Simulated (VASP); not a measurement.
VASP runs on ZrS₂ (space group P-3m1) share one base input (PBE GGA, plane waves, VASP's PBE PAW potentials (set 64)) and change the settings named in each case.

**POSCAR**
```
ZrS2
1.0
  3.7648380000   0.0000000000   0.0000000000
 -1.8824190000   3.2604460000   0.0000000000
  0.0000000000   0.0000000000   6.1612970000
Zr S
1 2
Direct
  0.0000000000   0.0000000000   0.0000000000
  0.6666670000   0.3333330000   0.7620900000
  0.3333330000   0.6666670000   0.2379100000
```

INCAR:
```
LWAVE = F
LASPH = T
SIGMA = 0.01
PREC = Accurate
LCHARG = F
ENCUT = 300
LMAXMIX = 4   # l cut-off of mixed one-centre charges
ALGO = Normal
SYSTEM = ZrS2
LREAL = F   # projection in real space or not
NELM = 100   # most electronic steps
ISIF = 2   # forces and stress, cell fixed
GGA = PE   # PBE
ISMEAR = 0   # Gaussian
EDIFF = 1E-6   # SCF stop (eV)
```

KPOINTS:
```
Automatic mesh
0
gamma
8 8 5
```

POTCAR, in this order: Zr_sv S (PBE.64 set). Program: vasp_std.

```
change                                                                                                                          E(σ→0) (eV/atom)  pressure (GPa)  largest force (eV/Å)
------------------------------------------------------------------------------------------------------------------------------  ----------------  --------------  --------------------
base run                                                                                                                                 -7.1222           -4.50                 0.553
GGA removed, POTCAR Zr_sv S (LDA.64 set)                                                                                                       …               …                     …
GGA_COMPAT = .FALSE., LNONCOLLINEAR = .TRUE., LSORBIT = .TRUE., MAGMOM = 0.0 0.0 0.0 0.0 0.0 0.0 0.0 0.0 0.0, program vasp_ncl           -7.1455           -4.51                 0.552
KPOINTS 2×2×1 Γ-centred mesh                                                                                                             -6.8817           -3.07                 0.894
LDAU = .TRUE., LDAUJ = 0 0, LDAUL = 2 -1, LDAUTYPE = 2, LDAUU = 7.0 0                                                                          …               …                     …
```

What belongs in the gaps?

- LDAU = .TRUE., LDAUJ = 0 0, LDAUL = 2 -1, LDAUTYPE = 2, LDAUU = 7.0 0, E(σ→0) (eV/atom): -5.9247
- LDAU = .TRUE., LDAUJ = 0 0, LDAUL = 2 -1, LDAUTYPE = 2, LDAUU = 7.0 0, pressure (GPa): 0.80
- LDAU = .TRUE., LDAUJ = 0 0, LDAUL = 2 -1, LDAUTYPE = 2, LDAUU = 7.0 0, largest force (eV/Å): 0.021
- GGA removed, POTCAR Zr_sv S (LDA.64 set), E(σ→0) (eV/atom): -7.7105
- GGA removed, POTCAR Zr_sv S (LDA.64 set), pressure (GPa): -8.94
- GGA removed, POTCAR Zr_sv S (LDA.64 set), largest force (eV/Å): 0.870

Energies of different potentials or functionals have different zeros. At this cut-off the stress carries a Pulay error, which pulls relaxed volumes low.

The structure comes from a computed database's ZrS2 entry; how it stands against other phases isn't given here. The cell was not relaxed at this level, forces remain on its atoms, and it may have been scaled.
